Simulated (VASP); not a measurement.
Level of theory: PBE GGA, VASP's PBE PAW potentials (set 64) (plane waves; VASP 6.6.1).

The input files of a VASP run:

**INCAR**
```
SYSTEM = Si on Ag
PREC = Normal; ENCUT = 350; LREAL = Auto
LASPH = T; SYMPREC = 1E-4
EDIFF = 1E-6; NELM = 100; NELMIN = 4
ALGO = Normal; LMAXMIX = 4
ISMEAR = 1; SIGMA = 0.1
GGA = PE
LWAVE = F; LCHARG = F; LORBIT = 11
LVHAR = T
DIPOL = 0.5 0.5 0.5
LDIPOL = T; IDIPOL = 3
```

**KPOINTS**
```
Automatic
0
Gamma
  4 4 1
0 0 0
```

### POSCAR
```
Si on Ag
1.0
  7.6805940000   0.0000000000   0.0000000000
 -3.8402970000   6.6515890000   0.0000000000
  0.0000000000   0.0000000000  31.3391640000
Ag Si
28 24
direct
  0.0000000000   0.0000000000   0.2330884382
  0.2384179366   0.0494135716   0.3100555446
  0.1861073615   0.2375662810   0.3871784940
  0.0000000000   0.0000000000   0.4683497139
  0.1421997036   0.4293563546   0.2334042810
  0.3800943281   0.4770364314   0.3102542332
  0.3333330000   0.6666670000   0.3888259402
  0.1430554788   0.4312314351   0.4670923117
  0.2871566510   0.8578002964   0.2334042810
  0.5229635686   0.9030578966   0.3102542332
  0.4789528604   0.0945962164   0.3865805646
  0.2881759562   0.8569445212   0.4670923117
  0.4290851592   0.2867971408   0.2329072012
  0.6666670000   0.3333330000   0.3094551642
  0.6156433560   0.5210471396   0.3865805646
  0.4245203757   0.2777387511   0.4617368873
  0.5706436454   0.7128433490   0.2334042810
  0.8109956348   0.7615820634   0.3100555446
  0.7624337190   0.9485410805   0.3871784940
  0.5687685649   0.7118240438   0.4670923117
  0.7132028592   0.1422880184   0.2329072012
  0.9505864284   0.1890043652   0.3100555446
  0.9054037836   0.3843566440   0.3865805646
  0.7222612489   0.1467816247   0.4617368873
  0.8577119816   0.5709148408   0.2329072012
  0.0969421034   0.6199056719   0.3102542332
  0.0514589195   0.8138926385   0.3871784940
  0.8532183753   0.5754796243   0.4617368873
  0.6666670000   0.3333330000   0.5635576831
  0.3309336222   0.1646862845   0.5382171679
  0.4993996274   0.4992913060   0.6655618525
  0.6666670000   0.3333330000   0.6399911966
  0.3289749723   0.1645517707   0.7670375111
  0.5058986503   0.4941494536   0.7424980414
  0.6663329991   0.8333123605   0.5645351179
  0.3333330000   0.6666670000   0.5371402724
  0.5007086940   0.0001083213   0.6655618525
  0.6664430589   0.8324180240   0.6408298896
  0.3333330000   0.6666670000   0.7485117626
  0.5058505464   0.0117491968   0.7424980414
  0.1669803614   0.3336670009   0.5645351179
  0.8353137155   0.1662483377   0.5382171679
  0.9998916787   0.5006003726   0.6655618525
  0.1659759651   0.3335569411   0.6408298896
  0.8354482293   0.1644242016   0.7670375111
  0.9882508032   0.4941013497   0.7424980414
  0.1666876395   0.8330196386   0.5645351179
  0.8337516623   0.6690663778   0.5382171679
  0.0000000000   0.0000000000   0.6656979652
  0.1675819760   0.8340240349   0.6408298896
  0.8355757984   0.6710250277   0.7670375111
  0.0000000000   0.0000000000   0.7421785696
```

POTCAR, in this order: Ag Si (PBE.64 set). Program: vasp_std. Read from the step before: WAVECAR.

The run wrote:

**OUTCAR**
```
 ion  position               nearest neighbor table
   1  0.000  0.000  0.233-  25 2.91  13 2.91  21 2.91   5 2.91  17 2.91   9 2.91  18 2.94  22 2.94
                             2 2.94
   2  0.238  0.049  0.310-   6 2.90  14 2.90  18 2.90  22 2.90  26 2.91  10 2.91  27 2.93   1 2.94
                             9 2.94  11 2.94  13 2.94   3 2.94
   3  0.186  0.238  0.387-  27 2.88  19 2.88  16 2.89  23 2.89   7 2.90  15 2.91  22 2.93   2 2.94
                             6 2.95  11 2.96   8 3.01   4 3.04
   4  0.000  0.000  0.468-  28 2.88  16 2.88  24 2.88   8 2.92  20 2.92  12 2.92   3 3.04  27 3.04
                            19 3.04  48 3.10  30 3.10  42 3.10
   5  0.142  0.429  0.233-  25 2.89   9 2.90  17 2.90  21 2.91   1 2.91  13 2.91  26 2.93   6 2.93
                            22 2.94
   6  0.380  0.477  0.310-  10 2.88  26 2.88   2 2.90  22 2.91  14 2.91  18 2.91  15 2.92  17 2.93
                             5 2.93   3 2.95  13 2.95   7 2.97
   7  0.333  0.667  0.389-  11 2.90  23 2.90  15 2.90  27 2.90  19 2.90   3 2.90  12 2.96   8 2.96
                            20 2.96  26 2.97  10 2.97   6 2.97
   8  0.143  0.431  0.467-  36 2.75  24 2.86  12 2.88  20 2.88   4 2.92  16 2.94  28 2.95   7 2.96
                             3 3.01  23 3.03  42 3.14  41 3.17
   9  0.287  0.858  0.233-  21 2.89   5 2.90  17 2.90  13 2.91   1 2.91  25 2.91  10 2.93  26 2.93
                             2 2.94
  10  0.523  0.903  0.310-   6 2.88  26 2.88  22 2.90  18 2.91  14 2.91   2 2.91  11 2.92   9 2.93
                            17 2.93  19 2.95  21 2.95   7 2.97
  11  0.479  0.095  0.387-  16 2.88  27 2.89   7 2.90  15 2.90  23 2.90  19 2.91  24 2.91  10 2.92
                            14 2.94   2 2.94   3 2.96  12 3.03
  12  0.288  0.857  0.467-  36 2.75  16 2.86   8 2.88  20 2.88   4 2.92  28 2.94  24 2.95   7 2.96
                            27 3.01  11 3.03  30 3.14  47 3.17
  13  0.429  0.287  0.233-  17 2.89  25 2.90  21 2.90   9 2.91   1 2.91   5 2.91  14 2.93   2 2.94
                             6 2.95
  14  0.667  0.333  0.309-  22 2.90   2 2.90  18 2.90  10 2.91  26 2.91   6 2.91  21 2.93  25 2.93
                            13 2.93  23 2.94  11 2.94  15 2.94
  15  0.616  0.521  0.387-  28 2.88  19 2.89   7 2.90  11 2.90  23 2.90   3 2.91  16 2.91   6 2.92
                            14 2.94  18 2.94  27 2.96  20 3.03
  16  0.425  0.278  0.462-  30 2.53  12 2.86   4 2.88  11 2.88   3 2.89  15 2.91  28 2.92  24 2.92
                             8 2.94  20 2.95
  17  0.571  0.713  0.233-  13 2.89   5 2.90   9 2.90  25 2.91   1 2.91  21 2.91   6 2.93  10 2.93
                            18 2.94
  18  0.811  0.762  0.310-  26 2.90  14 2.90  22 2.90   2 2.90  10 2.91   6 2.91  19 2.93   1 2.94
                            17 2.94  15 2.94  25 2.94  27 2.94
  19  0.762  0.949  0.387-   3 2.88  27 2.88  24 2.89  15 2.89   7 2.90  11 2.91  18 2.93  22 2.94
                            10 2.95  23 2.96  20 3.01   4 3.04
  20  0.569  0.712  0.467-  36 2.75  28 2.86   8 2.88  12 2.88   4 2.92  24 2.94  16 2.95   7 2.96
...
```

**OSZICAR**
```
       N       E                     dE             d eps       ncg     rms          rms(c)
DAV:   1    -0.197339638453E+03   -0.19734E+03   -0.67559E-04  2724   0.230E-01    0.589E-02
DAV:   2    -0.197368876993E+03   -0.29239E-01   -0.96568E-02  3028   0.124E+00    0.549E-01
DAV:   3    -0.197340114368E+03    0.28763E-01   -0.83791E-02  3086   0.803E-01    0.112E-01
DAV:   4    -0.197339145652E+03    0.96872E-03   -0.82821E-04  3168   0.315E-01    0.728E-03
DAV:   5    -0.197339160200E+03   -0.14548E-04   -0.13645E-04  2184   0.220E-02    0.533E-03
DAV:   6    -0.197339160672E+03   -0.47270E-06   -0.29872E-06  1536   0.463E-03
   1 F= -.19733916E+03 E0= -.19734310E+03  d E =0.118158E-01
```

**OUTCAR**
```
------------------------ aborting loop because EDIFF is reached ----------------------------------------
  FORCE on cell =-STRESS in cart. coord.  units (eV):
  Direction    XX          YY          ZZ          XY          YZ          ZX
  --------------------------------------------------------------------------------------
  Total        1.6864122      1.6864119     -4.4113530     -0.0000019      0.0000000      0.0000000
  in kB        1.6875890      1.6875887     -4.4144314     -0.0000019      0.0000000      0.0000000
  external PRESSURE =      -0.3464179 kB  Pullay stress =       0.0000000 kB
  volume of cell :     1601.06
      direct lattice vectors                 reciprocal lattice vectors
     7.680594000  0.000000000  0.000000000     0.130198263  0.075170008  0.000000000
    -3.840297000  6.651589000  0.000000000     0.000000000  0.150340016  0.000000000
     0.000000000  0.000000000 31.339164000     0.000000000  0.000000000  0.031908956
 POSITION                                       TOTAL-FORCE (eV/Angst)
 -----------------------------------------------------------------------------------
      0.00000      0.00000      7.30480        -0.000000      0.000000     -0.027980
      1.64143      0.32868      9.71688        -0.014086     -0.000793     -0.008825
      0.51709      1.58019     12.13385        -0.012820     -0.002953      0.014413
      0.00000      0.00000     14.67769        -0.000000      0.000000      0.005995
     -0.55668      2.85590      7.31470         0.013667     -0.010812     -0.005847
      1.08739      3.17305      9.72311         0.013457     -0.017914      0.009490
     -0.00000      4.43439     12.18548        -0.000000      0.000000      0.017672
     -0.55731      2.86837     14.63828         0.008019     -0.000356      0.012031
     -1.08867      5.70574      7.31470        -0.016197     -0.006430     -0.005847
      0.54866      6.00677      9.72311         0.008785      0.020611      0.009490
      3.31536      0.62922     12.11511         0.003046     -0.012874      0.004805
     -1.07756      5.70004     14.63828        -0.004317     -0.006766      0.012031
      2.19424      1.90766      7.29912         0.000252      0.004013      0.005725
      3.84030      2.21719      9.69807        -0.000000     -0.000000     -0.003001
      2.72753      3.46579     12.11511        -0.012673      0.003799      0.004805
      2.19397      1.84740     14.47045         0.004079      0.000373      0.002499
      1.64535      4.74154      7.31470         0.002530      0.017242     -0.005847
      3.30423      5.06573      9.71688         0.006356      0.012595     -0.008825
      2.21326      6.30931     12.13385         0.008967     -0.009626      0.014413
      1.63486      4.73476     14.63828        -0.003701      0.007122      0.012031
      4.93139      0.94644      7.29912        -0.003602     -0.001789      0.005725
      6.57524      1.25718      9.71688         0.007729     -0.011802     -0.008825
      5.47800      2.55658     12.11511         0.009626      0.009075      0.004805
      4.98371      0.97633     14.47045        -0.002363      0.003346      0.002499
      4.39525      3.79749      7.29912         0.003350     -0.002225      0.005725
     -1.63605      4.12336      9.72311        -0.022242     -0.002697      0.009490
     -2.73035      5.41368     12.13385         0.003853      0.012578      0.014413
      4.34321      3.82785     14.47045        -0.001716     -0.003719      0.002499
      3.84030      2.21719     17.66143        -0.000000      0.000000     -0.006123
      1.90932      1.09543     16.86728         0.004383      0.001622      0.000844
      1.91826      3.32108     20.85815        -0.000761      0.002753      0.007855
      3.84030      2.21719     20.05679         0.000000     -0.000000      0.001262
      1.89480      1.09453     24.03831         0.001288     -0.001161     -0.017049
      1.98792      3.28688     23.26927         0.006337     -0.002669     -0.005903
      1.91767      5.54285     17.69206        -0.003546     -0.002338     -0.016288
     -0.00000      4.43439     16.83353        -0.000000      0.000000      0.020490
      3.84532      0.00072     20.85815        -0.002004     -0.002036      0.007855
      1.92195      5.53690     20.08307        -0.001469      0.001196     -0.010677
     -0.00000      4.43439     23.45773        -0.000000      0.000000      0.026923
      3.84011      0.07815     23.26927        -0.000857      0.006823     -0.005903
      0.00113      2.21942     17.69206        -0.000252      0.004240     -0.016288
      5.77726      1.10582     16.86728        -0.003596      0.002984      0.000844
      5.75731      3.32979     20.85815         0.002765     -0.000717      0.007855
     -0.00616      2.21868     20.08307         0.001770      0.000674     -0.010677
      5.78530      1.09368     24.03831         0.000361      0.001696     -0.017049
      5.69286      3.28656     23.26927        -0.005480     -0.004154     -0.005903
     -1.91878      5.54090     17.69206         0.003798     -0.001902     -0.016288
      3.83429      4.45035     16.86728        -0.000787     -0.004607      0.000844
      0.00000      0.00000     20.86242        -0.000000      0.000000     -0.006310
     -1.91577      5.54759     20.08307        -0.000301     -0.001870     -0.010677
      3.84078      4.46338     24.03831        -0.001649     -0.000535     -0.017049
      0.00000      0.00000     23.25926        -0.000000      0.000000     -0.008142
 -----------------------------------------------------------------------------------
    total drift:                               -0.000424      0.000213     -0.137738
  FREE ENERGIE OF THE ION-ELECTRON SYSTEM (eV)
  ---------------------------------------------------
  free  energy   TOTEN  =      -197.3391606724 eV

  energy  without entropy=     -197.3509765170  energy(sigma->0) =     -197.34309929

 total charge

# of ion       s       p       d       tot
------------------------------------------
    1        0.424   0.208   9.173   9.805
    2        0.412   0.272   9.160   9.845
    3        0.411   0.273   9.157   9.842
    4        0.382   0.249   9.173   9.805
    5        0.423   0.212   9.172   9.808
    6        0.411   0.270   9.164   9.845
    7        0.406   0.269   9.162   9.837
    8        0.393   0.275   9.159   9.828
    9        0.423   0.212   9.172   9.808
   10        0.411   0.270   9.164   9.845
   11        0.416   0.281   9.153   9.850
   12        0.393   0.275   9.159   9.828
   13        0.423   0.210   9.174   9.807
   14        0.414   0.269   9.164   9.848
   15        0.416   0.281   9.153   9.850
   16        0.438   0.313   9.131   9.882
   17        0.423   0.212   9.172   9.808
   18        0.412   0.272   9.160   9.845
   19        0.411   0.273   9.157   9.842
   20        0.393   0.275   9.159   9.828
   21        0.423   0.210   9.174   9.807
   22        0.412   0.272   9.160   9.845
   23        0.416   0.281   9.153   9.850
   24        0.438   0.313   9.131   9.882
   25        0.423   0.210   9.174   9.807
   26        0.411   0.270   9.164   9.845
   27        0.411   0.273   9.157   9.842
   28        0.438   0.313   9.131   9.882
   29        0.766   0.891   0.000   1.657
   30        0.761   0.888   0.000   1.649
   31        0.765   0.902   0.000   1.667
   32        0.764   0.922   0.000   1.686
...
```
(Selected blocks of OUTCAR.)

OUTCAR:
```
 val. band max:        2.4217549558   @ k =   0.2500  -0.0000   0.0000

 cond. band min:       2.4678249430   @ k =   0.5000  -0.0000   0.0000


 Fermi energy:         2.4524614771

 k-point     1 :       0.0000    0.0000    0.0000
  band No.  band energies     occupation
      1      -9.2847      2.00000
      2      -8.6425      2.00000
      3      -7.7246      2.00000
      4      -7.0440      2.00000
      5      -7.0440      2.00000
      6      -7.0196      2.00000
      7      -6.6452      2.00000
      8      -6.5986      2.00000
      9      -6.5986      2.00000
     10      -5.9385      2.00000
     11      -5.8311      2.00000
     12      -5.8311      2.00000
     13      -4.9910      2.00000
     14      -4.9084      2.00000
     15      -4.9084      2.00000
     16      -4.8427      2.00000
     17      -4.4123      2.00000
     18      -4.3953      2.00000
     19      -4.3953      2.00000
     20      -4.3527      2.00000
     21      -4.2485      2.00000
     22      -4.2485      2.00000
     23      -4.2336      2.00000
     24      -3.8076      2.00000
     25      -3.5903      2.00000
     26      -3.5194      2.00000
     27      -3.3588      2.00000
     28      -3.3249      2.00000
     29      -3.3249      2.00000
     30      -3.3001      2.00000
     31      -3.2918      2.00000
     32      -3.2918      2.00000
     33      -3.2905      2.00000
     34      -3.2655      2.00000
     35      -3.2655      2.00000
     36      -3.2601      2.00000
     37      -3.2467      2.00000
     38      -3.2467      2.00000
     39      -3.2343      2.00000
     40      -3.2306      2.00000
     41      -3.2306      2.00000
     42      -3.1934      2.00000
     43      -3.1847      2.00000
     44      -3.1847      2.00000
     45      -3.0827      2.00000
     46      -3.0548      2.00000
     47      -3.0470      2.00000
     48      -3.0470      2.00000
     49      -3.0106      2.00000
     50      -3.0106      2.00000
     51      -2.9386      2.00000
...
```

The cell is a stack of two materials on one in-plane lattice.
